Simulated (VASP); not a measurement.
OSZICAR of a VASP run on BaZrO₃ (cubic perovskite):

**OSZICAR**
```
...
RMM:   5    -0.200304169036E+00   -0.75321E-04   -0.52564E-05  1828   0.254E-02    0.650E-03
RMM:   6    -0.200368046042E+00   -0.63877E-04   -0.62139E-06  1813   0.107E-02    0.153E-03
RMM:   7    -0.200362196283E+00    0.58498E-05   -0.12674E-06  1802   0.565E-03    0.134E-03
RMM:   8    -0.200370600975E+00   -0.84047E-05   -0.75272E-07  1862   0.295E-03    0.357E-04
RMM:   9    -0.200372017345E+00   -0.14164E-05    0.72724E-07  1970   0.159E-03    0.245E-04
RMM:  10    -0.200372086492E+00   -0.69147E-07   -0.51885E-07  1816   0.110E-03    0.453E-05
RMM:  11    -0.200372310284E+00   -0.22379E-06    0.12114E-07  1953   0.676E-04    0.268E-05
RMM:  12    -0.200372411114E+00   -0.10083E-06   -0.27911E-07  2006   0.458E-04    0.212E-05
RMM:  13    -0.200372456049E+00   -0.44935E-07   -0.73174E-08  1978   0.317E-04    0.178E-05
RMM:  14    -0.200372460104E+00   -0.40550E-08   -0.23816E-07  1885   0.239E-04    0.478E-05
RMM:  15    -0.200372595797E+00   -0.13569E-06   -0.17467E-07  1792   0.202E-04    0.227E-05
RMM:  16    -0.200372541769E+00    0.54028E-07   -0.19538E-07  1943   0.136E-04    0.185E-05
RMM:  17    -0.200372552398E+00   -0.10629E-07   -0.22428E-07  1890   0.108E-04    0.195E-05
RMM:  18    -0.200372511299E+00    0.41099E-07   -0.21412E-07  1815   0.958E-05    0.251E-05
RMM:  19    -0.200372551716E+00   -0.40417E-07   -0.21319E-07  1784   0.865E-05    0.189E-05
RMM:  20    -0.200372545102E+00    0.66141E-08   -0.22445E-07  1879   0.674E-05    0.148E-05
RMM:  21    -0.200372552963E+00   -0.78609E-08   -0.21239E-07  1877   0.591E-05    0.135E-05
RMM:  22    -0.200372562952E+00   -0.99886E-08   -0.24809E-07  1895   0.562E-05    0.897E-06
RMM:  23    -0.200372571576E+00   -0.86244E-08   -0.21718E-07  1923   0.525E-05    0.502E-06
RMM:  24    -0.200372580629E+00   -0.90524E-08   -0.25094E-07  1905   0.469E-05    0.408E-06
RMM:  25    -0.200372585802E+00   -0.51730E-08   -0.21492E-07  1911   0.449E-05    0.344E-06
RMM:  26    -0.200372585322E+00    0.47971E-09   -0.23952E-07  1788   0.419E-05    0.242E-06
RMM:  27    -0.200372586038E+00   -0.71589E-09   -0.20710E-07  1825   0.409E-05    0.126E-06
RMM:  28    -0.200372585751E+00    0.28703E-09   -0.22833E-07  1812   0.400E-05    0.662E-07
RMM:  29    -0.200372586585E+00   -0.83402E-09   -0.19948E-07  1687   0.386E-05    0.766E-07
RMM:  30    -0.200372586708E+00   -0.12271E-09   -0.22047E-07  1490   0.379E-05    0.109E-06
RMM:  31    -0.200372587284E+00   -0.57635E-09   -0.20298E-07  1443   0.373E-05    0.119E-06
RMM:  32    -0.200372586584E+00    0.70021E-09   -0.22256E-07  1382   0.369E-05    0.123E-06
RMM:  33    -0.200372587004E+00   -0.42039E-09   -0.20334E-07  1359   0.365E-05    0.140E-06
RMM:  34    -0.200372588569E+00   -0.15650E-08   -0.24150E-07  1341   0.362E-05    0.156E-06
RMM:  35    -0.200372587525E+00    0.10437E-08   -0.20717E-07  1319   0.359E-05    0.173E-06
RMM:  36    -0.200372588053E+00   -0.52724E-09   -0.23373E-07  1303   0.357E-05    0.182E-06
RMM:  37    -0.200372587290E+00    0.76227E-09   -0.20746E-07  1299   0.355E-05    0.194E-06
RMM:  38    -0.200372587878E+00   -0.58747E-09   -0.23582E-07  1283   0.353E-05    0.204E-06
 Linear response progress:
  Degree of freedom:   2/  4
       N       E                     dE             d eps       ncg     rms          rms(c)
RMM:   1    -0.741039543998E+00   -0.74104E+00    0.22686E+00  1203   0.102E+01
RMM:   2    -0.701303789367E+00    0.39736E-01   -0.16147E-01  1392   0.190E+00    0.228E-01
RMM:   3    -0.704005687904E+00   -0.27019E-02   -0.34368E-02  1587   0.599E-01    0.930E-02
RMM:   4    -0.706055335992E+00   -0.20496E-02   -0.97148E-03  1853   0.248E-01    0.462E-02
RMM:   5    -0.706222131637E+00   -0.16680E-03   -0.60340E-04  1851   0.838E-02    0.219E-02
RMM:   6    -0.706125015437E+00    0.97116E-04   -0.14225E-04  1890   0.415E-02    0.278E-03
RMM:   7    -0.706124601444E+00    0.41399E-06   -0.74098E-05  1846   0.193E-02    0.225E-03
RMM:   8    -0.706122096784E+00    0.25047E-05   -0.63183E-05  1926   0.976E-03    0.112E-03
RMM:   9    -0.706125839991E+00   -0.37432E-05   -0.16194E-05  1989   0.553E-03    0.528E-04
RMM:  10    -0.706129062178E+00   -0.32222E-05   -0.13953E-05  1981   0.357E-03    0.187E-04
RMM:  11    -0.706128517708E+00    0.54447E-06   -0.92822E-06  2041   0.231E-03    0.294E-04
RMM:  12    -0.706129911322E+00   -0.13936E-05   -0.88095E-06  1959   0.171E-03    0.199E-04
RMM:  13    -0.706130887268E+00   -0.97595E-06   -0.59952E-06  2043   0.127E-03    0.186E-04
RMM:  14    -0.706131899837E+00   -0.10126E-05   -0.66614E-06  2012   0.986E-04    0.183E-04
RMM:  15    -0.706132786914E+00   -0.88708E-06   -0.31349E-06  1985   0.791E-04    0.176E-04
 Linear response progress:
  Degree of freedom:   3/  4
       N       E                     dE             d eps       ncg     rms          rms(c)
RMM:   1    -0.370540255072E+00   -0.37054E+00    0.18408E-01  2547   0.284E+00
RMM:   2    -0.359958660763E+00    0.10582E-01   -0.17050E-02  2230   0.447E-01    0.121E-01
RMM:   3    -0.361304933852E+00   -0.13463E-02   -0.31530E-03  2227   0.174E-01    0.601E-02
RMM:   4    -0.362688004484E+00   -0.13831E-02   -0.87032E-04  2237   0.124E-01    0.172E-02
RMM:   5    -0.362766224909E+00   -0.78220E-04   -0.12321E-04  2664   0.364E-02    0.681E-03
RMM:   6    -0.362784760506E+00   -0.18536E-04   -0.25245E-05  2749   0.140E-02    0.186E-03
RMM:   7    -0.362778843787E+00    0.59167E-05   -0.16392E-05  2788   0.658E-03    0.894E-04
RMM:   8    -0.362778899906E+00   -0.56119E-07    0.26420E-05  2944   0.352E-03    0.360E-04
RMM:   9    -0.362778539256E+00    0.36065E-06   -0.26863E-05  2934   0.208E-03    0.257E-04
RMM:  10    -0.362781098248E+00   -0.25590E-05    0.17527E-05  2848   0.146E-03    0.130E-04
RMM:  11    -0.362780504760E+00    0.59349E-06   -0.89863E-06  2964   0.956E-04    0.503E-05
RMM:  12    -0.362780678776E+00   -0.17402E-06    0.61679E-06  3007   0.670E-04    0.576E-05
RMM:  13    -0.362780705662E+00   -0.26887E-07   -0.55179E-06  3049   0.465E-04    0.359E-05
RMM:  14    -0.362780840774E+00   -0.13511E-06    0.31777E-06  2954   0.349E-04    0.477E-05
RMM:  15    -0.362780608038E+00    0.23274E-06   -0.29765E-06  2617   0.281E-04    0.884E-05
RMM:  16    -0.362780991837E+00   -0.38380E-06    0.18110E-06  2609   0.263E-04    0.159E-05
RMM:  17    -0.362780874362E+00    0.11747E-06   -0.18284E-06  2782   0.168E-04    0.973E-06
RMM:  18    -0.362780920540E+00   -0.46178E-07    0.11708E-06  2999   0.133E-04    0.837E-06
RMM:  19    -0.362780940608E+00   -0.20069E-07   -0.93593E-07  2867   0.111E-04    0.182E-06
RMM:  20    -0.362780935545E+00    0.50640E-08    0.57726E-07  2888   0.949E-05    0.195E-06
RMM:  21    -0.362780931783E+00    0.37614E-08   -0.48713E-07  2596   0.840E-05    0.237E-06
RMM:  22    -0.362780937318E+00   -0.55344E-08    0.32575E-07  2649   0.776E-05    0.196E-06
RMM:  23    -0.362780937226E+00    0.91664E-10   -0.31117E-07  2352   0.724E-05    0.235E-06
RMM:  24    -0.362780938168E+00   -0.94166E-09    0.13414E-07  2350   0.693E-05    0.247E-06
RMM:  25    -0.362780939882E+00   -0.17143E-08   -0.22345E-07  2294   0.669E-05    0.244E-06
RMM:  26    -0.362780943896E+00   -0.40140E-08    0.21140E-09  2525   0.656E-05    0.194E-06
 Linear response progress:
  Degree of freedom:   4/  4
       N       E                     dE             d eps       ncg     rms          rms(c)
RMM:   1    -0.380126912796E+00   -0.38013E+00    0.18937E-01  1735   0.304E+00
RMM:   2    -0.367291761758E+00    0.12835E-01   -0.43830E-02  1553   0.645E-01    0.166E-01
RMM:   3    -0.368883116446E+00   -0.15914E-02   -0.54002E-03  1537   0.283E-01    0.930E-02
RMM:   4    -0.370630144360E+00   -0.17470E-02   -0.16387E-03  1604   0.171E-01    0.291E-02
RMM:   5    -0.370926054184E+00   -0.29591E-03   -0.40532E-04  1754   0.666E-02    0.101E-02
RMM:   6    -0.370965851436E+00   -0.39797E-04   -0.66289E-05  1853   0.242E-02    0.666E-03
RMM:   7    -0.370932866012E+00    0.32985E-04   -0.11297E-04  1679   0.126E-02    0.142E-03
RMM:   8    -0.370946981275E+00   -0.14115E-04   -0.98419E-05  1821   0.589E-03    0.460E-04
RMM:   9    -0.370950682853E+00   -0.37016E-05   -0.51097E-05  1904   0.281E-03    0.282E-04
RMM:  10    -0.370951656587E+00   -0.97373E-06   -0.43360E-05  1930   0.143E-03    0.107E-04
RMM:  11    -0.370951699642E+00   -0.43055E-07   -0.16520E-05  1942   0.779E-04    0.815E-05
RMM:  12    -0.370951480194E+00    0.21945E-06   -0.16613E-05  1900   0.432E-04    0.704E-05
RMM:  13    -0.370951417848E+00    0.62346E-07   -0.71215E-06  1912   0.269E-04    0.437E-05
RMM:  14    -0.370951277746E+00    0.14010E-06   -0.64417E-06  1964   0.166E-04    0.250E-05
RMM:  15    -0.370951235061E+00    0.42685E-07   -0.27982E-06  1819   0.128E-04    0.738E-06
RMM:  16    -0.370951227270E+00    0.77907E-08   -0.28788E-06  1977   0.914E-05    0.569E-06
RMM:  17    -0.370951269457E+00   -0.42186E-07   -0.11888E-06  1840   0.763E-05    0.833E-06
RMM:  18    -0.370951265158E+00    0.42985E-08   -0.10769E-06  1936   0.656E-05    0.672E-06
RMM:  19    -0.370951259745E+00    0.54132E-08   -0.52363E-07  1890   0.600E-05    0.668E-06
RMM:  20    -0.370951265153E+00   -0.54082E-08   -0.55391E-07  1766   0.572E-05    0.100E-05
RMM:  21    -0.370951250173E+00    0.14981E-07   -0.25072E-07  1762   0.581E-05    0.393E-06
RMM:  22    -0.370951242548E+00    0.76248E-08   -0.32657E-07  1734   0.540E-05    0.250E-06
RMM:  23    -0.370951238354E+00    0.41935E-08   -0.15811E-07  1681   0.528E-05    0.123E-06
RMM:  24    -0.370951236595E+00    0.17590E-08   -0.17960E-07  1657   0.522E-05    0.292E-07
RMM:  25    -0.370951236458E+00    0.13730E-09   -0.86024E-08  1329   0.511E-05    0.241E-07
 Linear response finished
```

**Question.** Which electronic solver shows in the log?

**Answer.** It is RMM-DIIS, in the linear-response loops. These lines don't tell the ground state's solver: the INCAR had ALGO = Normal, which means blocked Davidson there.

**Question.** The run had EDIFF = 1E-8. Did the energy change dE fall below it in every linear-response loop shown?

**Answer.** No. The loops for degrees of freedom 1, 3 and 4 end with dE below it, but the one for degree of freedom 2 stops after 15 steps at dE = -0.88708E-06. "Linear response finished" alone therefore doesn't show that each loop got there. The energies in these loops belong to the response and aren't the crystal's total energy. The settings were EDIFF = 1E-8, NELM = 100 (LDA (Ceperley-Alder, Perdew-Zunger), plane waves, VASP's LDA PAW potentials (set 64)).

The compound is BaZrO3 in the cubic perovskite structure. It was relaxed first.
